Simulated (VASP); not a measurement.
# Si (a cell with a defect) in VASP: further runs, part 2 of 3

VASP 6.6.1. The steps go on from the part before.

## 4. Single point, PBE

Input file INCAR:

```
SYSTEM = Si
PREC = Accurate ; ENCUT = 520
EDIFF = 1E-6 ; ISMEAR = -1
SIGMA = 0.02 ; LREAL = Auto
LASPH = .TRUE. ; NELM = 100
ALGO = Normal ; ISIF = 2
LWAVE = .FALSE. ; LCHARG = .FALSE.
GGA = PE ; NBANDS = 48
```

Input file KPOINTS:

```
regular mesh
0
G
  2 2 2
  0 0 0
```

Input file POSCAR:

```
Si
1.0
    0.0000000000      5.4300000000      5.4300000000
    5.4300000000      0.0000000000      5.4300000000
    5.4300000000      5.4300000000      0.0000000000
Si
17
Direct
   -0.0739686924      0.0438950276      0.0199355433
    0.0664917127      0.1403038674      0.1577992634
   -0.0117587477      0.0117403315      0.5247237569
    0.0747421731      0.1652762431      0.6644659300
   -0.0112062615      0.5126058932      0.0034898711
    0.0724953959      0.6453314917      0.1803222836
   -0.0388581952      0.5387661142      0.5666114180
    0.1720534070      0.6307090239      0.6293830571
    0.4566114180     -0.0055064457      0.0361510129
    0.5621823204      0.1754419890      0.1182596685
    0.4517034991      0.0443001842      0.5294014733
    0.6133425414      0.1036740331      0.6777992634
    0.4499263352      0.5357826888      0.0304419890
    0.6115561694      0.6104327808      0.1590699816
    0.5359944751      0.4652394107      0.5533977901
    0.5938397790      0.6716298343      0.6614272560
    0.6917863720      0.8017495396      0.2826887661
```

Potentials or basis: VASP PAW PBE potentials, release 64 (Si).

Started as:

```
> cat potpaw_PBE.64/Si/POTCAR > POTCAR
> mpirun -np 1 vasp_std > vasp.out
```

OUTCAR:

```text
SYSTEM = Si
   PREC = Accurate
   ENCUT = 520
   EDIFF = 1E-6
   ISMEAR = -1
   LREAL = Auto
   LASPH = .TRUE.
   NELM = 100
   ISIF = 2
   GGA = PE

 ion  position               nearest neighbor table
   1  0.926  0.044  0.020-   4 2.24  10 2.29   2 2.36   6 2.51  17 2.59
   2  0.066  0.140  0.158-   3 2.32   5 2.36   1 2.36   9 2.45
   3  0.988  0.012  0.525-   2 2.32  12 2.36   4 2.40   8 2.42
   4  0.075  0.165  0.664-   1 2.24   7 2.36  11 2.36   3 2.40
   5  0.989  0.513  0.003-   2 2.36  14 2.38   8 2.38   6 2.49  17 3.09
   6  0.072  0.645  0.180-  13 2.37  17 2.40   7 2.44   5 2.49   1 2.51
[... 615 lines left out ...]
  Total        8.7972301      6.1354884     10.0819563     -0.3226973     -1.2766532     -0.3651839
  in kB       44.0176701     30.6994248     50.4459038     -1.6146425     -6.3878399     -1.8272278
  external PRESSURE =      41.7209996 kB  Pullay stress =       0.0000000 kB

 VOLUME and BASIS-vectors are now :
 -----------------------------------------------------------------------------
  energy-cutoff  :      520.00
  volume of cell :      320.21
      direct lattice vectors                 reciprocal lattice vectors
     0.000000000  5.430000000  5.430000000    -0.092081031  0.092081031  0.092081031
     5.430000000  0.000000000  5.430000000     0.092081031 -0.092081031  0.092081031
     5.430000000  5.430000000  0.000000000     0.092081031  0.092081031 -0.092081031

 POSITION                                       TOTAL-FORCE (eV/Angst)
 -----------------------------------------------------------------------------------
      0.34660      5.13660      5.26670        -0.253536      1.746662     -0.105258
      1.61870      1.21790      1.12290        -0.414771      0.105169      0.805362
      2.91300      8.21540      5.42990         0.118494      0.598058     -0.222634
      4.50550      4.01390      1.30330        -0.892585     -0.709606      0.591664
      2.80240      5.38810      8.15260         0.533306      0.548216      0.378685
      4.48330      1.37280      3.89780        -0.278859     -0.491962     -0.001532
[... 9 lines left out ...]
      7.23850      6.81610      6.87150         0.235627      0.250466     -0.616445
      5.88850      5.29140      8.10990        -0.603363     -0.033223     -0.311899
 -----------------------------------------------------------------------------------
    total drift:                               -0.001537      0.003890     -0.002410

  FREE ENERGIE OF THE ION-ELECTRON SYSTEM (eV)
  ---------------------------------------------------
  free  energy   TOTEN  =       -86.8302143316 eV

  energy  without entropy=      -86.8266656303  energy(sigma->0) =      -86.82843998
```

stdout:

```text
POSCAR found type information on POSCAR Si
 POSCAR found :  1 types and      17 ions
 scaLAPACK will be used
 LDA part: xc-table for (Slater+PW92), standard interpolation
 POSCAR, INCAR and KPOINTS ok, starting setup
 FFT: planning ... GRIDC
 FFT: planning ... GRID_SOFT
 FFT: planning ... GRID
 WAVECAR not read
 entering main loop
```

Wall time 3.6 min (1 thread of AMD EPYC 7R43 (Zen 3), shared host); peak memory 0.42 GiB.

Results:

- Free energy: -86.8302 eV
- Pressure: 4.2 GPa
- Largest force: 1.768 eV/Å
- Band gap on the k mesh: zero (band 34 reaches 6.97 eV, above the bottom of band 35 at 6.69 eV)

Forces in eV/Å, atoms in the order of the input:
```
Si  -0.254  1.747 -0.105
Si  -0.415  0.105  0.805
Si   0.118  0.598 -0.223
Si  -0.893 -0.710  0.592
Si   0.533  0.548  0.379
Si  -0.279 -0.492 -0.002
Si  -0.997  0.218  0.736
Si   1.050 -0.699 -0.946
Si   0.401 -0.253 -1.056
Si   0.847  0.212 -0.668
Si   0.110 -0.366  0.452
Si  -0.948 -0.255  0.071
Si   0.609 -0.327 -0.033
Si   0.462  0.350  0.245
Si   0.022 -0.893  0.680
Si   0.236  0.250 -0.616
Si  -0.603 -0.033 -0.312
```

Stress tensor (GPa, compression positive):
```
 4.40 -0.16 -0.18
-0.16  3.07 -0.64
-0.18 -0.64  5.04
```

Caveat: the k points lie up to 0.50 Å⁻¹ apart.

## 5. Single point, PBE

Input file INCAR:

```
PREC     = Accurate       # precision mode
ENCUT    = 520            # plane-wave cutoff, eV
EDIFF    = 1E-7           # SCF threshold, eV
ISMEAR   = -1             # smearing method
SIGMA    = 0.02           # smearing width, eV
LREAL    = Auto         
LASPH    = T              # aspherical terms in the spheres
NELM     = 60             # most SCF steps
ALGO     = Normal         # electronic algorithm
ISIF     = 2              # what is computed and relaxed
LWAVE    = F              # write WAVECAR
LCHARG   = F              # write CHGCAR
GGA      = PE             # functional
NBANDS   = 48             # bands
```

Input file KPOINTS:

```
Automatic mesh
0
Gamma
  2 2 2
```

Input file POSCAR:

```
Si
1.0
    0.0000000000      5.4300000000      5.4300000000
    5.4300000000      0.0000000000      5.4300000000
    5.4300000000      5.4300000000      0.0000000000
Si
17
Direct
    0.0061878453      0.0394659300      0.0134438306
    0.1404419890      0.1235727440      0.1589134438
   -0.0799355433      0.0608011050      0.5597145488
    0.1413443831      0.1213443831      0.6349355433
   -0.0601012891      0.5068600368     -0.0017771639
    0.0986372007      0.6459668508      0.1319705341
   -0.0257550645      0.4893830571      0.5278176796
    0.0182872928      0.7064825046      0.6440331492
    0.5033425414      0.0556445672      0.0152946593
    0.6473480663      0.1080294659      0.1982320442
    0.5307550645     -0.0477532228      0.5776243094
    0.5692357274      0.2054788214      0.6379281768
    0.4778913444      0.4634898711      0.0633977901
    0.5388674033      0.6932872928      0.1357182320
    0.3924953959      0.5707826888      0.5391620626
    0.6208379374      0.5815193370      0.6764732965
    0.6970718232      0.7670165746      0.2824861878
```

Potentials or basis: VASP PAW PBE potentials, release 64 (Si).

Started as:

```
> cat potpaw_PBE.64/Si/POTCAR > POTCAR
> mpirun -np 1 vasp_std > vasp.out
```

OUTCAR:

```text
PREC = Accurate
   ENCUT = 520
   EDIFF = 1E-7
   ISMEAR = -1
   LREAL = Auto
   LASPH = T
   NELM = 60
   ISIF = 2
   GGA = PE

 ion  position               nearest neighbor table
   1  0.006  0.039  0.013-   2 2.29  10 2.30   4 2.39   6 2.49
   2  0.140  0.124  0.159-   1 2.29   9 2.30   5 2.51   3 2.59
   3  0.920  0.061  0.560-  12 2.22   8 2.25   4 2.34   2 2.59
   4  0.141  0.121  0.635-   7 2.33   3 2.34   1 2.39  11 2.49
   5  0.940  0.507  0.998-   8 2.29   2 2.51  14 2.55   6 2.71  17 2.97
   6  0.099  0.646  0.132-  13 2.42   7 2.49   1 2.49  17 2.52   5 2.71
   7  0.974  0.489  0.528-  16 2.23   4 2.33   8 2.46   6 2.49  17 2.84
   8  0.018  0.706  0.644-   3 2.25   5 2.29  15 2.35   7 2.46
   9  0.503  0.056  0.015-   2 2.30  14 2.36  12 2.40  10 2.43  17 2.56
  10  0.647  0.108  0.198-  17 2.23  13 2.28   1 2.30  11 2.39   9 2.43
  11  0.531  0.952  0.578-  16 2.36  12 2.39  10 2.39   4 2.49  17 2.70
  12  0.569  0.205  0.638-   3 2.22  15 2.32  11 2.39   9 2.40
  13  0.478  0.463  0.063-  10 2.28  14 2.39   6 2.42  16 2.43
  14  0.539  0.693  0.136-   9 2.36  13 2.39  17 2.40  15 2.53   5 2.55
  15  0.392  0.571  0.539-  12 2.32   8 2.35  16 2.50  14 2.53  17 2.75
  16  0.621  0.582  0.676-   7 2.23  11 2.36  13 2.43  15 2.50  17 2.51
[... 210 lines left out ...]
      3      -3.6848      2.00000
      4      -3.4187      2.00000
      5      -3.2007      2.00000
      6      -2.5565      2.00000
[... 381 lines left out ...]
     45      10.0537      0.00000
     46      10.2518      0.00000
 [bands above 46 left out]

------------------------ aborting loop because EDIFF is reached ----------------------------------------

  FORCE on cell =-STRESS in cart. coord.  units (eV):
  Direction    XX          YY          ZZ          XY          YZ          ZX
  --------------------------------------------------------------------------------------
  -------------------------------------------------------------------------------------
  Total        7.4269281      2.5109326      8.4427701     -4.0869963      0.7142467      3.0835065
  in kB       37.1612503     12.5636593     42.2441001    -20.4496249      3.5737925     15.4285802
  external PRESSURE =      30.6563365 kB  Pullay stress =       0.0000000 kB

 VOLUME and BASIS-vectors are now :
 -----------------------------------------------------------------------------
  energy-cutoff  :      520.00
  volume of cell :      320.21
      direct lattice vectors                 reciprocal lattice vectors
     0.000000000  5.430000000  5.430000000    -0.092081031  0.092081031  0.092081031
     5.430000000  0.000000000  5.430000000     0.092081031 -0.092081031  0.092081031
     5.430000000  5.430000000  0.000000000     0.092081031  0.092081031 -0.092081031

 POSITION                                       TOTAL-FORCE (eV/Angst)
 -----------------------------------------------------------------------------------
      0.28730      0.10660      0.24790        -1.496969      0.594426     -0.318777
      1.53390      1.62550      1.43360         1.598070     -0.813810     -0.342189
      3.36940      8.03520      5.32610        -1.533206      0.197921      2.205420
      4.10660      4.21520      1.42640         0.610571      0.833300     -0.066975
      8.17260     10.52400      7.85590         1.362442      1.360773     -0.075138
      4.22420      1.25220      4.04320         0.140302     -0.241400     -0.697918
[... 9 lines left out ...]
      6.83090      7.04440      6.52880         0.902234     -0.943354     -1.571195
      5.69880      5.31900      7.95000        -1.780631      1.007482     -1.093195
 -----------------------------------------------------------------------------------
    total drift:                                0.000079     -0.003794     -0.002713

  FREE ENERGIE OF THE ION-ELECTRON SYSTEM (eV)
  ---------------------------------------------------
  free  energy   TOTEN  =       -85.1907402648 eV

  energy  without entropy=      -85.1826127160  energy(sigma->0) =      -85.18667649
```

OSZICAR:

```text
N       E                     dE             d eps       ncg     rms          rms(c)
DAV:   1     0.161829775229E+03    0.16183E+03   -0.25972E+04   768   0.117E+03
DAV:   2    -0.711560628515E+02   -0.23299E+03   -0.22035E+03   912   0.170E+02
DAV:   3    -0.864351138307E+02   -0.15279E+02   -0.14864E+02  1016   0.377E+01
DAV:   4    -0.867720121518E+02   -0.33690E+00   -0.33539E+00   952   0.674E+00
DAV:   5    -0.867800371364E+02   -0.80250E-02   -0.80177E-02   976   0.101E+00    0.139E+01
DAV:   6    -0.855750661629E+02    0.12050E+01   -0.12536E+00   896   0.354E+00    0.832E+00
DAV:   7    -0.851884023198E+02    0.38666E+00   -0.12857E+00   960   0.332E+00    0.132E+00
DAV:   8    -0.851904864934E+02   -0.20842E-02   -0.90883E-02   896   0.110E+00    0.607E-01
DAV:   9    -0.851902171730E+02    0.26932E-03   -0.93026E-03   952   0.332E-01    0.264E-01
DAV:  10    -0.851905652803E+02   -0.34811E-03   -0.15015E-03   912   0.130E-01    0.107E-01
DAV:  11    -0.851907225654E+02   -0.15729E-03   -0.22216E-04   920   0.572E-02    0.381E-02
DAV:  12    -0.851907363717E+02   -0.13806E-04   -0.17976E-05   920   0.158E-02    0.136E-02
DAV:  13    -0.851907400348E+02   -0.36631E-05   -0.69011E-06   896   0.958E-03    0.306E-03
DAV:  14    -0.851907401953E+02   -0.16048E-06   -0.19228E-07   712   0.175E-03    0.115E-03
DAV:  15    -0.851907402648E+02   -0.69574E-07   -0.14071E-07   632   0.143E-03
   1 F= -.85190740E+02 E0= -.85186676E+02  d E =-.812755E-02
```

stdout:

```text
POSCAR found type information on POSCAR Si
 POSCAR found :  1 types and      17 ions
 scaLAPACK will be used
 LDA part: xc-table for (Slater+PW92), standard interpolation
 POSCAR, INCAR and KPOINTS ok, starting setup
 FFT: planning ... GRIDC
 FFT: planning ... GRID_SOFT
 FFT: planning ... GRID
 WAVECAR not read
 entering main loop
```

It took 4.1 min on 1 thread of AMD EPYC 7R43 (Zen 3), shared host; peak memory 0.43 GiB.

Results:

```
Free energy            : -85.1907 eV
Pressure               : 3.1 GPa
Largest force          : 2.693 eV/Å
Band gap on the k mesh : zero (band 34 reaches 6.87 eV, above the bottom of band 35 at 6.69 eV)
```

Forces on the atoms (eV/Å):
```
Si  -1.497  0.594 -0.319
Si   1.598 -0.814 -0.342
Si  -1.533  0.198  2.205
Si   0.611  0.833 -0.067
Si   1.362  1.361 -0.075
Si   0.140 -0.241 -0.698
Si  -0.627  0.334  2.178
Si  -1.395  0.439 -1.128
Si   0.073 -0.658  0.281
Si   0.917 -0.722  0.851
Si   0.985 -0.828 -0.212
Si   0.688 -0.373 -1.166
Si   0.508 -1.241  0.422
Si  -0.612  0.823 -0.300
Si  -0.340  0.232  1.032
Si   0.902 -0.943 -1.571
Si  -1.781  1.007 -1.093
```

Caveat: the k points lie up to 0.50 Å⁻¹ apart.

## 6. Single point, PBE

Input file INCAR:

```
SYSTEM = Si
ALGO = Normal
EDIFF = 1E-7
ENCUT = 520
GGA = PE
ISIF = 2
ISMEAR = -1
LASPH = .True.
LCHARG = .False.
LREAL = Auto
LWAVE = .False.
NBANDS = 48
NELM = 60
PREC = Accurate
SIGMA = 0.02
```

Input file KPOINTS:

```
k-points
0
Gamma
  2 2 2
  0 0 0
```

Input file POSCAR:

```
Si
1.0
    0.0000000000      5.4300000000      5.4300000000
    5.4300000000      0.0000000000      5.4300000000
    5.4300000000      5.4300000000      0.0000000000
Si
17
Direct
   -0.0454235727      0.0036003683      0.0524585635
    0.0982596685      0.1424953959      0.1659208103
   -0.0283701657     -0.0018139963      0.5271178637
    0.0565561694      0.1607366483      0.6487845304
    0.0183885820      0.5097329650      0.0422375691
    0.1175322284      0.6419337017      0.2025046041
   -0.0742633517      0.5384622468      0.5661970534
    0.1213443831      0.6366666667      0.6462983425
    0.4479373849      0.0118968692      0.0221178637
    0.5798434622      0.1447605893      0.1332504604
    0.4236832413      0.0939594843      0.4983241252
    0.5938121547      0.1190055249      0.6584714549
    0.5014088398      0.4959023941      0.0371546961
    0.6438397790      0.6130110497      0.1337108656
    0.4845027624      0.5104327808      0.5159023941
    0.5445856354      0.7067771639      0.6787292818
    0.7333241252      0.7638029466      0.2661970534
```

Potentials or basis: VASP PAW PBE potentials, release 64 (Si).

Started as:

```
> cat potpaw_PBE.64/Si/POTCAR > POTCAR
> mpirun -np 1 vasp_std > vasp.out
```

Run time: 4.1 min. Hardware: 1 thread of AMD EPYC 7R43 (Zen 3), shared host; peak memory 0.43 GiB.

It converged, with:

```yaml
Free_energy: -86.2148 eV
Pressure: 4.2 GPa
Largest_force: 2.295 eV/Å
Band_gap_on_the_k_mesh: zero (band 34 reaches 6.90 eV, above the bottom of band 35 at 6.64 eV)
```

Forces in eV/Å, atoms in the order of the input:
```
Si   0.050 -0.575  2.221
Si  -0.081 -1.527 -1.075
Si   0.841 -0.072 -0.012
Si   0.985  0.783 -0.255
Si  -0.488 -0.384  0.689
Si  -1.110  0.019 -0.073
Si   0.144  0.400 -0.239
Si   0.381  0.387 -1.337
Si  -1.268  1.408  0.136
Si  -0.180  0.206 -0.251
Si  -0.356  0.712 -0.755
Si   0.397 -0.893  1.206
Si   0.432 -1.630  0.016
Si   0.988 -0.264  0.290
Si   0.030  1.239  0.468
Si  -1.423 -0.630 -0.162
Si   0.657  0.822 -0.866
```

Stress tensor (GPa, compression positive):
```
 4.18 -0.86 -0.01
-0.86  3.72  0.14
-0.01  0.14  4.75
```

Levels at points of the mesh, in eV from the Fermi level:
```
           k point  band 32  band 33  band 34  band 35  band 36  band 37
(0.00, 0.00, 0.00)    -0.62    -0.58    -0.42    -0.19    -0.08     0.00
(0.50, 0.00, 0.00)    -1.02    -0.85    -0.21     0.18     0.47     0.76
(0.00, 0.50, 0.00)    -1.23    -0.97    -0.30     0.32     0.58     0.66
(0.00, 0.00, 0.50)    -1.24    -0.89    -0.05     0.26     0.45     0.74
(0.50, 0.50, 0.50)    -1.16    -0.93    -0.44     0.23     0.63     0.67
(0.50, 0.50, 0.00)    -1.50    -0.88     0.07     0.58     0.89     1.02
(0.00, 0.50, 0.50)    -1.48    -0.79     0.05     0.57     0.92     1.19
(0.50, 0.00, 0.50)    -1.39    -0.86     0.00     0.70     0.93     1.06
```

Caveat: the k points lie up to 0.50 Å⁻¹ apart.

(Part 2 of 3 ends here.)
